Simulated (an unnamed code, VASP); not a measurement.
# PN in two plane-wave programs

One calculation is typed for both programs; each brings its own data sets. How far apart do they land? The cell is generated by rule, not measured, and may not be a known phase. The cell is taken from a series of runs on this material, whose earlier steps may have relaxed, scaled, displaced or heated it; both programs get it as it stands.

Main program and level: unnamed code; plane waves, with VASP 6.6.1 beside it; PBEsol.

The structure was built from a prototype and need not be the compound's stable phase.

## Step 1: The structure

It takes space group Imm2 (No. 44, orthorhombic). The conventional cell has a = 2.619 Å, b = 5.300 Å, c = 4.440 Å, α = 90.00°, β = 90.00°, γ = 90.00°. Nearest to P lie 2 N at 1.66 Å. N has 2 P at 1.66 Å nearest. Farther neighbours and most contacts between anions are not listed.

## Step 2: VASP: zone-centre phonons, PBEsol

Second derivatives magnify differences that forces hide, and they need a tight electronic threshold.

Lines of VASP's logs that name or quote its potential files are left out.

INCAR reads:

```
SYSTEM = PN
PREC = Accurate
ENCUT = 600
EDIFF = 1E-08
NELM = 120
ISMEAR = 0
SIGMA = 0.01
LREAL = .FALSE.
ALGO = Normal
GGA = PS
NBANDS = 11
LORBIT = 11
LWAVE = .FALSE.
LCHARG = .FALSE.
ISIF = 2
IBRION = 8
LEPSILON = .TRUE.
LASPH = .TRUE.
GGA_COMPAT = .FALSE.
EFERMI = MIDGAP
KPAR = 2
```

POSCAR reads:

```
PN
1.0
   -1.3096779695      2.6500375960      2.2201179224
    1.3096779695     -2.6500375960      2.2201179224
    1.3096779695      2.6500375960     -2.2201179224
P N
1 1
Direct
    0.3931336589      0.8931336589      0.5000000000
    0.1644142874      0.1644142874      0.0000000000
```

KPOINTS reads:

```
Automatic mesh
0
Gamma
14 14 14
0 0 0
```

PAW data sets: P and N (PBE family, release 64).

The run is started by

```
mpirun -np 2 vasp_std
```

Numbers of over 12 decimals in the logs are rounded to 6 here.

What it wrote:

```text
[banner, memory and clock lines left out]
running    2 mpi-ranks, on    1 nodes
 distrk:  each k-point on    1 cores,    2 groups
 distr:  one band on    1 cores,    1 groups

 POSCAR found type information on POSCAR P N
 POSCAR found :  2 types and       2 ions
|                                                                             |
|               ----> ADVICE to this user running VASP <----                  |
|                                                                             |
|     You enforced a specific xc type in the INCAR file but a different       |
|     [... a line on the potential file left out ...]
|     I HOPE YOU KNOW WHAT YOU ARE DOING!                                     |
|                                                                             |

 LDA part: xc-table for (Slater+PW92), standard interpolation
 POSCAR, INCAR and KPOINTS ok, starting setup
 FFT: planning ... GRIDC
 FFT: planning ... GRID_SOFT
 FFT: planning ... GRID
 WAVECAR not read
 entering main loop
       N       E                     dE             d eps       ncg     rms          rms(c)
DAV:   1     0.260593522323E+02    0.26059E+02   -0.52371E+03  9424   0.888E+02
DAV:   2    -0.138106310282E+02   -0.39870E+02   -0.38459E+02 11728   0.170E+02
DAV:   3    -0.154243813424E+02   -0.16138E+01   -0.16100E+01 12039   0.338E+01
DAV:   4    -0.154337745874E+02   -0.93932E-02   -0.93920E-02 11183   0.280E+00
DAV:   5    -0.154338554880E+02   -0.80901E-04   -0.80900E-04 12340   0.247E-01    0.125E+01
DAV:   6    -0.138376346852E+02    0.15962E+01   -0.12089E+01 13303   0.207E+01    0.525E+00
DAV:   7    -0.137717632729E+02    0.65871E-01   -0.58041E-01 10310   0.608E+00    0.347E+00
DAV:   8    -0.137509961295E+02    0.20767E-01   -0.10384E-01 11375   0.249E+00    0.454E-01
DAV:   9    -0.137485989166E+02    0.23972E-02   -0.16143E-02 11443   0.814E-01    0.248E-01
DAV:  10    -0.137487453015E+02   -0.14638E-03   -0.10982E-03 10955   0.264E-01    0.848E-02
DAV:  11    -0.137487289464E+02    0.16355E-04   -0.50544E-05 11542   0.568E-02    0.172E-02
DAV:  12    -0.137487322968E+02   -0.33504E-05   -0.71749E-06 10735   0.193E-02    0.508E-03
DAV:  13    -0.137487322911E+02    0.57054E-08   -0.10337E-06 12277   0.715E-03    0.335E-03
DAV:  14    -0.137487322679E+02    0.23204E-07   -0.90913E-08 10874   0.246E-03    0.519E-04
DAV:  15    -0.137487322620E+02    0.58620E-08   -0.10471E-08  8731   0.721E-04
   1 F= -.13748732E+02 E0= -.13748732E+02  d E =-.818187-113
 Linear response reoptimize wavefunctions to high precision
DAV:   1    -0.137487322592E+02    0.28450E-08   -0.12525E-09  9072   0.345E-04
DAV:   2    -0.137487322592E+02    0.75033E-11   -0.50419E-11  5581   0.617E-05
 Linear response G [H, r] |phi>, progress :
  Direction:   1
       N       E                     dE             d eps       ncg     rms
RMM:   1    -0.445743213098E+02   -0.44574E+02   -0.89419E+01 23973   0.534E+01
RMM:   2    -0.358502318278E+02    0.87241E+01   -0.32365E+00 15910   0.141E+01
RMM:   3    -0.358684325008E+02   -0.18201E-01   -0.38068E-02 16087   0.143E+00
RMM:   4    -0.358686397736E+02   -0.20727E-03   -0.64230E-04 17002   0.192E-01
RMM:   5    -0.358686438511E+02   -0.40775E-05   -0.23328E-05 17044   0.279E-02
RMM:   6    -0.358686435717E+02    0.27945E-06   -0.24154E-06 17615   0.461E-03
RMM:   7    -0.358686434374E+02    0.13426E-06   -0.63059E-07 17228   0.905E-04
RMM:   8    -0.358686434040E+02    0.33398E-07   -0.33361E-07 14923   0.312E-04
RMM:   9    -0.358686433986E+02    0.54526E-08   -0.23393E-07 12483   0.228E-04
RMM:  10    -0.358686433994E+02   -0.84756E-09    0.10068E-06 11118   0.221E-04
RMM:  11    -0.358686433964E+02    0.30032E-08    0.52048E-08 10447   0.221E-04
 Linear response G [H, r] |phi>, progress :
  Direction:   2
       N       E                     dE             d eps       ncg     rms
RMM:   1    -0.358542096571E+02   -0.35854E+02    0.51354E+01 22939   0.617E+01
RMM:   2    -0.359751236092E+02   -0.12091E+00   -0.23594E+00 15603   0.132E+01
RMM:   3    -0.360037654697E+02   -0.28642E-01   -0.29379E-02 16309   0.147E+00
RMM:   4    -0.360047459265E+02   -0.98046E-03    0.69895E-05 16964   0.223E-01
RMM:   5    -0.360048230236E+02   -0.77097E-04    0.67768E-05 17227   0.313E-02
RMM:   6    -0.360048318870E+02   -0.88634E-05    0.25652E-06 17457   0.543E-03
RMM:   7    -0.360048330234E+02   -0.11364E-05   -0.77746E-06 17433   0.109E-03
RMM:   8    -0.360048331067E+02   -0.83317E-07   -0.64833E-06 15266   0.361E-04
RMM:   9    -0.360048328188E+02    0.28790E-06    0.88261E-06 13153   0.254E-04
RMM:  10    -0.360048317668E+02    0.10520E-05    0.58686E-05 10657   0.239E-04
RMM:  11    -0.360048312476E+02    0.51920E-06    0.62055E-05  9979   0.238E-04
RMM:  12    -0.360048314211E+02   -0.17355E-06    0.51655E-05  9333   0.238E-04
 Linear response G [H, r] |phi>, progress :
  Direction:   3
[...]
RMM:   9    -0.505496619153E+00   -0.20602E-05   -0.66115E-09 29669   0.485E-04    0.147E-04
RMM:  10    -0.505498267903E+00   -0.16487E-05   -0.31833E-09 27098   0.205E-04    0.210E-05
RMM:  11    -0.505498527430E+00   -0.25953E-06   -0.12876E-08 20378   0.545E-05    0.739E-06
 change of polarisation eV/A/(eV/A) component  2 :     0.286     0.962     0.000
 dielectric tensor                  component  2 :     1.681     6.650     0.000
[...]
RMM:   3    -0.444591231246E-01   -0.52132E-04   -0.70694E-05 27438   0.512E-02    0.707E-02
RMM:   4    -0.444336162347E-01    0.25507E-04   -0.21845E-05 27502   0.309E-02    0.232E-02
RMM:   5    -0.442825323460E-01    0.15108E-03   -0.37015E-06 27839   0.141E-02    0.174E-03
RMM:   6    -0.442780476751E-01    0.44847E-05   -0.10418E-07 28309   0.204E-03    0.102E-03
RMM:   7    -0.442766235553E-01    0.14241E-05   -0.97194E-09 27911   0.901E-04    0.136E-04
RMM:   8    -0.442762779286E-01    0.34563E-06   -0.34615E-10 28320   0.145E-04    0.595E-05
RMM:   9    -0.442762592292E-01    0.18699E-07    0.97162E-10 28610   0.772E-05    0.116E-05
RMM:  10    -0.442762612052E-01   -0.19760E-08    0.68147E-10 29851   0.192E-05    0.357E-06
 first order change of Fermi-energy   0.40953E-04
 force on displaced ion       1 direction 2 :   0.000  -1.571  -0.001
 Born effective charge ion    1 direction 2 :   0.000   0.930   0.000
 Linear response progress:
  Degree of freedom:   3/  6
       N       E                     dE             d eps       ncg     rms          rms(c)
RMM:   1    -0.568525156806E-01   -0.56853E-01   -0.31298E-02 23898   0.155E+00
RMM:   2    -0.511512883307E-01    0.57012E-02   -0.21629E-03 15293   0.376E-01    0.356E-01
RMM:   3    -0.496521433253E-01    0.14991E-02   -0.14824E-03 15652   0.280E-01    0.175E-01
RMM:   4    -0.492152138772E-01    0.43693E-03   -0.10211E-04 16168   0.607E-02    0.101E-01
RMM:   5    -0.489823957868E-01    0.23282E-03   -0.83912E-05 15726   0.669E-02    0.201E-02
RMM:   6    -0.489874803468E-01   -0.50846E-05   -0.40324E-06 16029   0.126E-02    0.296E-03
RMM:   7    -0.489898487647E-01   -0.23684E-05   -0.74822E-08 16383   0.173E-03    0.128E-03
RMM:   8    -0.489902806872E-01   -0.43192E-06   -0.93808E-09 15971   0.125E-03    0.174E-04
RMM:   9    -0.489893992339E-01    0.88145E-06   -0.51393E-09 16480   0.277E-04    0.964E-05
RMM:  10    -0.489888856689E-01    0.51357E-06   -0.13299E-08 16258   0.136E-04    0.230E-05
RMM:  11    -0.489889287424E-01   -0.43074E-07   -0.45337E-08 17183   0.270E-05    0.872E-06
RMM:  12    -0.489889338874E-01   -0.51449E-08   -0.13490E-08 16852   0.186E-05    0.235E-06
 first order change of Fermi-energy  -0.78957E+00
 force on displaced ion       1 direction 3 :  -0.000   0.000 -23.132
 Born effective charge ion    1 direction 3 :   0.000   0.000   1.617
 Linear response progress:
  Degree of freedom:   4/  6
       N       E                     dE             d eps       ncg     rms          rms(c)
RMM:   1    -0.229383914779E+00   -0.22938E+00    0.24436E-01 35405   0.353E+00
RMM:   2    -0.230114381087E+00   -0.73047E-03   -0.67774E-03 25220   0.690E-01    0.341E-01
RMM:   3    -0.230611875064E+00   -0.49749E-03   -0.11778E-03 25785   0.237E-01    0.188E-01
RMM:   4    -0.232319343336E+00   -0.17075E-02   -0.97578E-04 27192   0.194E-01    0.381E-02
RMM:   5    -0.232286397116E+00    0.32946E-04   -0.19997E-05 27613   0.376E-02    0.394E-03
RMM:   6    -0.232328700551E+00   -0.42303E-04   -0.91324E-07 28403   0.654E-03    0.207E-03
RMM:   7    -0.232319364770E+00    0.93358E-05   -0.51849E-08 28196   0.192E-03    0.132E-04
RMM:   8    -0.232320340086E+00   -0.97532E-06   -0.19825E-09 29494   0.201E-04    0.734E-05
RMM:   9    -0.232320789930E+00   -0.44984E-06   -0.16638E-09 29002   0.113E-04    0.195E-05
RMM:  10    -0.232320741800E+00    0.48130E-07   -0.15934E-09 30142   0.420E-05    0.110E-05
RMM:  11    -0.232320748815E+00   -0.70154E-08   -0.13602E-09 29457   0.264E-05    0.113E-06
 first order change of Fermi-energy   0.15359E-04
 force on displaced ion       2 direction 1 : -20.060  -0.000   0.004
 Born effective charge ion    2 direction 1 :  -4.879   0.000  -0.003
 Linear response progress:
  Degree of freedom:   5/  6
       N       E                     dE             d eps       ncg     rms          rms(c)
RMM:   1    -0.230663381142E+00   -0.23066E+00    0.10489E-01 31422   0.322E+00
RMM:   2    -0.229458957176E+00    0.12044E-02   -0.39741E-03 25389   0.525E-01    0.210E-01
RMM:   3    -0.230201728473E+00   -0.74277E-03   -0.62804E-04 24950   0.177E-01    0.102E-01
RMM:   4    -0.231248051621E+00   -0.10463E-02   -0.34715E-04 25374   0.123E-01    0.225E-02
RMM:   5    -0.231143737257E+00    0.10431E-03   -0.10987E-05 28064   0.265E-02    0.226E-03
RMM:   6    -0.231159175266E+00   -0.15438E-04   -0.18103E-07 28662   0.327E-03    0.978E-04
RMM:   7    -0.231155103479E+00    0.40718E-05   -0.20914E-08 28168   0.929E-04    0.327E-04
RMM:   8    -0.231156737322E+00   -0.16338E-05   -0.26924E-09 26866   0.332E-04    0.547E-05
RMM:   9    -0.231156379356E+00    0.35797E-06   -0.17557E-09 28838   0.102E-04    0.245E-05
RMM:  10    -0.231156403183E+00   -0.23827E-07   -0.16026E-09 29247   0.466E-05    0.452E-06
RMM:  11    -0.231156419813E+00   -0.16630E-07   -0.52821E-10 29545   0.188E-05    0.291E-06
RMM:  12    -0.231156417173E+00    0.26404E-08    0.20452E-09 25382   0.158E-05    0.317E-07
 first order change of Fermi-energy   0.29719E-04
 force on displaced ion       2 direction 2 :  -0.000  -1.571   0.001
 Born effective charge ion    2 direction 2 :   0.000  -0.930  -0.000
 Linear response progress:
  Degree of freedom:   6/  6
       N       E                     dE             d eps       ncg     rms          rms(c)
RMM:   1    -0.241833032774E+00   -0.24183E+00    0.16063E-01 19442   0.335E+00
RMM:   2    -0.238926781778E+00    0.29063E-02   -0.48722E-03 14981   0.571E-01    0.368E-01
RMM:   3    -0.239111143665E+00   -0.18436E-03   -0.18863E-03 15831   0.300E-01    0.181E-01
RMM:   4    -0.239779850629E+00   -0.66871E-03   -0.18326E-04 15340   0.858E-02    0.969E-02
RMM:   5    -0.240374003343E+00   -0.59415E-03   -0.10069E-04 15815   0.661E-02    0.254E-02
RMM:   6    -0.240348605080E+00    0.25398E-04   -0.46900E-06 15751   0.155E-02    0.338E-03
RMM:   7    -0.240353369646E+00   -0.47646E-05   -0.11158E-07 16548   0.279E-03    0.122E-03
RMM:   8    -0.240357571577E+00   -0.42019E-05   -0.19629E-08 16093   0.100E-03    0.160E-04
RMM:   9    -0.240359252665E+00   -0.16811E-05   -0.26527E-09 16799   0.250E-04    0.108E-04
RMM:  10    -0.240359047331E+00    0.20533E-06   -0.13640E-09 16269   0.118E-04    0.253E-05
RMM:  11    -0.240359045046E+00    0.22843E-08   -0.76217E-10 17424   0.261E-05    0.710E-06
 first order change of Fermi-energy   0.78906E+00
 force on displaced ion       2 direction 3 :   0.000   0.000 -23.138
 Born effective charge ion    2 direction 3 :   0.000   0.000  -1.616
 Born effective charges drift removed
 Linear response finished
```

OUTCAR, selected parts (step 2):

```text
ion  position               nearest neighbor table
   1  0.393  0.893  0.500-   2 1.66   2 1.66
   2  0.164  0.164  0.000-   1 1.66   1 1.66

  LATTYP: Found a body centered orthorhombic cell.
 ALAT       =     2.6193559390
 B/A-ratio  =     1.6951632188
 C/A-ratio  =     2.0234268711

 Subroutine GETGRP returns: Found  4 space group operations
 (whereof  4 operations were pure point group operations)

The static configuration has the point symmetry C_2v.

 Found    428 irreducible k-points:

   k-points           NKPTS =    428   k-points in BZ     NKDIM =    428   number of bands    NBANDS=     11

   dimension x,y,z NGX =    30 NGY =   30 NGZ =   30
   dimension x,y,z NGXF=    60 NGYF=   60 NGZF=   60

   ENCUT  =  600.0 eV  44.10 Ry    6.64 a.u.   7.38  7.38  7.38*2*pi/ulx,y,z

   NELECT =      10.0000    total number of electrons

 k-points in reciprocal lattice and weights: Automatic mesh
   0.00000000  0.00000000  0.00000000       0.000
   0.07142857  0.00000000 -0.00000000       0.001
   0.14285714  0.00000000 -0.00000000       0.001
   0.21428571  0.00000000 -0.00000000       0.001
   0.28571429  0.00000000  0.00000000       0.001
   0.35714286  0.00000000 -0.00000000       0.001
   0.42857143  0.00000000 -0.00000000       0.001
   0.50000000  0.00000000  0.00000000       0.001
  -0.00000000  0.07142857  0.00000000       0.001
[...]
-0.42857143 -0.42857143  0.42857143       0.001
   0.50000000  0.50000000  0.50000000       0.000

 average (electrostatic) potential at core
       1 -85.3872       2 -64.9393

  Total       -0.0372284     -0.0489028     -0.0991937      0.0000000      0.0000000      0.0000000
  in kB       -1.9352276     -2.5420923     -5.1563486      0.0000000      0.0000000      0.0000000
  external PRESSURE =      -3.2112228 kB  Pullay stress =       0.0000000 kB

  energy-cutoff  :      600.00
  volume of cell :       30.82
      direct lattice vectors                 reciprocal lattice vectors
    -1.309677970  2.650037596  2.220117922     0.000000000  0.188676568  0.225213262
     1.309677970 -2.650037596  2.220117922     0.381773239  0.000000000  0.225213262
     1.309677970  2.650037596 -2.220117922     0.381773239  0.188676568  0.000000000

 POSITION                                       TOTAL-FORCE (eV/Angst)
 -----------------------------------------------------------------------------------
      1.30968      0.00000      1.74561         0.000000     -0.000000     -0.056340
      0.00000      0.00000      0.73004        -0.000000      0.000000      0.056340
 -----------------------------------------------------------------------------------
    total drift:                               -0.000000     -0.000000     -0.000033

 MACROSCOPIC STATIC DIELECTRIC TENSOR (including local field effects in DFT)
 ------------------------------------------------------
          10.385527     0.000000     0.000000
           0.000000     6.650475     0.000000
           0.000000     0.000000     5.545687
 ------------------------------------------------------

 PIEZOELECTRIC TENSOR (including local field effects)  for field in x, y, z        (C/m^2)
          XX          YY          ZZ          XY          YZ          ZX
  --------------------------------------------------------------------------------
  x     0.00000     0.00000     0.00000     0.00000     0.00000     2.43435
  y     0.00000     0.00000     0.00000     0.00000    -0.62586     0.00000
  z     0.71859    -0.65843     0.21330     0.00000     0.00000     0.00000

 BORN EFFECTIVE CHARGES (including local field effects) (in |e|, cummulative output)
 ---------------------------------------------------------------------------------
 ion    1
    1     4.87826     0.00000     0.00000
    2     0.00000     0.93255     0.00000
    3     0.00000     0.00000     1.61349
 ion    2
    1    -4.87826     0.00000     0.00000
    2     0.00000    -0.93255     0.00000
    3     0.00000     0.00000    -1.61349

 Eigenvectors and eigenvalues of the dynamical matrix
 ----------------------------------------------------

   1 f  =   24.215870 THz   152.152802 2PiTHz  807.754493 cm-1   100.148748 meV
             X         Y         Z           dx          dy          dz
      1.309678  0.000000  1.745606     0.000000    0.000000   -0.557900
      0.000000  0.000000  0.730038    -0.000000   -0.000000    0.829908

   2 f  =   22.549086 THz   141.680084 2PiTHz  752.156536 cm-1    93.255483 meV
             X         Y         Z           dx          dy          dz
      1.309678  0.000000  1.745606    -0.557963   -0.000000   -0.000000
      0.000000  0.000000  0.730038     0.829866    0.000000    0.000000

   3 f  =    6.310700 THz    39.651300 2PiTHz  210.502308 cm-1    26.098948 meV
             X         Y         Z           dx          dy          dz
      1.309678  0.000000  1.745606    -0.000000    0.557943   -0.000000
      0.000000  0.000000  0.730038    -0.000000   -0.829879   -0.000000

   4 f/i=    0.000037 THz     0.000231 2PiTHz    0.001224 cm-1     0.000152 meV
             X         Y         Z           dx          dy          dz
      1.309678  0.000000  1.745606     0.000000    0.829879    0.000000
      0.000000  0.000000  0.730038     0.000000    0.557943    0.000000

   5 f/i=    0.000393 THz     0.002466 2PiTHz    0.013094 cm-1     0.001623 meV
             X         Y         Z           dx          dy          dz
      1.309678  0.000000  1.745606     0.829866   -0.000000   -0.000000
      0.000000  0.000000  0.730038     0.557963   -0.000000   -0.000000

   6 f/i=    0.001422 THz     0.008937 2PiTHz    0.047444 cm-1     0.005882 meV
             X         Y         Z           dx          dy          dz
      1.309678  0.000000  1.745606    -0.000000    0.000000   -0.829908
      0.000000  0.000000  0.730038    -0.000000    0.000000   -0.557900

 MACROSCOPIC STATIC DIELECTRIC TENSOR IONIC CONTRIBUTION
 ------------------------------------------------------
           6.964584     0.000000     0.000000
           0.000000     3.249523    -0.000000
           0.000000    -0.000000     0.660670
 ------------------------------------------------------

 ELASTIC MODULI CONTR FROM IONIC RELAXATION (kBar)
 Direction    XX          YY          ZZ          XY          YZ          ZX
 --------------------------------------------------------------------------------
 XX        -748.0692   -173.2411  -1033.3046      0.0000      0.0000      0.0000
 YY        -173.2411    -40.1199   -239.2971      0.0000      0.0000      0.0000
 ZZ       -1033.3046   -239.2971  -1427.2990      0.0000      0.0000      0.0000
 XY           0.0000      0.0000      0.0000      0.0000      0.0000      0.0000
 YZ           0.0000      0.0000      0.0000      0.0000     -1.0516      0.0000
 ZX           0.0000      0.0000      0.0000      0.0000      0.0000  -1132.0724
 --------------------------------------------------------------------------------

 PIEZOELECTRIC TENSOR IONIC CONTR  for field in x, y, z        (C/m^2)
          XX          YY          ZZ          XY          YZ          ZX
  --------------------------------------------------------------------------------
  x     0.00000     0.00000     0.00000     0.00000     0.00000    -2.64215
  y     0.00000     0.00000     0.00000     0.00000    -0.05501     0.00000
  z    -0.66151    -0.15319    -0.91374     0.00000     0.00000     0.00000
```

[end of part 1 of 2]

[Lines on the potential files, build, host, timing and source positions are cut from VASP's logs without a mark.]

[Logs are printed without paths, hosts, clocks, repeated set-up lines and the standing remarks that a program may print on its own settings, such as how far it seeks lower states.]

[Hosts, paths, dates, database ids (printed as entryN), source tags and the programs' standing remarks are cut or masked in the printed files.]

[VASP runs that did not converge can be left out without a line of their own.]
